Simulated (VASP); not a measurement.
Method: PBE GGA, VASP's PBE PAW potentials (set 64) (plane waves; VASP 6.6.1).

VASP ran on this input.

KPOINTS:
```
Automatic mesh
0
Gamma
7 7 7
0 0 0
```

File POSCAR:
```
Li2S
1.0
  0.0000000000   2.6891402240   2.6891402240
  2.6891402240   0.0000000000   2.6891402240
  2.6891402240   2.6891402240   0.0000000000
Li S
2 1
Direct
  0.2500000000   0.2500000000   0.2500000000
  0.7500000000   0.7500000000   0.7500000000
  0.0000000000   0.0000000000   0.0000000000
```

**INCAR**
```
ALGO = Normal
EDIFF = 1E-6
EDIFFG = -0.02
ENCUT = 620
GGA = PE
IBRION = 2
ISIF = 3
ISMEAR = 0
LASPH = .TRUE.
LCHARG = .FALSE.
LREAL = .FALSE.
LWAVE = .FALSE.
NELM = 100
NSW = 40
PREC = Accurate
PSTRESS = 200
SIGMA = 0.05
SYSTEM = Li2S
```

POTCAR, in this order: Li_sv S (PBE.64 set). Program: vasp_std.

Energy and stress use the plane-wave basis of the starting cell.

Predict the energy per atom (σ→0), volume per atom.

```json
{
  "energy per atom (σ→0)": "-3808 meV/atom",
  "volume_per_atom": "11.63 Å³/atom"
}
```

### OSZICAR
```
...
       N       E                     dE             d eps       ncg     rms          rms(c)
DAV:   1    -0.114262060014E+02   -0.52341E-01   -0.74090E-02   442   0.228E+00    0.526E-01
DAV:   2    -0.114236472602E+02    0.25587E-02   -0.11467E-02   524   0.803E-01    0.242E-01
DAV:   3    -0.114229936872E+02    0.65357E-03   -0.18307E-03   442   0.269E-01    0.135E-01
DAV:   4    -0.114229551363E+02    0.38551E-04   -0.10258E-04   588   0.733E-02    0.714E-02
DAV:   5    -0.114229404969E+02    0.14639E-04   -0.33137E-05   668   0.452E-02    0.214E-02
DAV:   6    -0.114229406876E+02   -0.19074E-06   -0.42430E-06   434   0.222E-02
   3 F= -.70658549E+01 E0= -.70658549E+01  d E =-.133653E+00
```

The compound is Li2S in the antifluorite structure. This run relaxes it under an external pressure of 20 GPa. Symmetry was kept, so distortions that lower it aren't found.
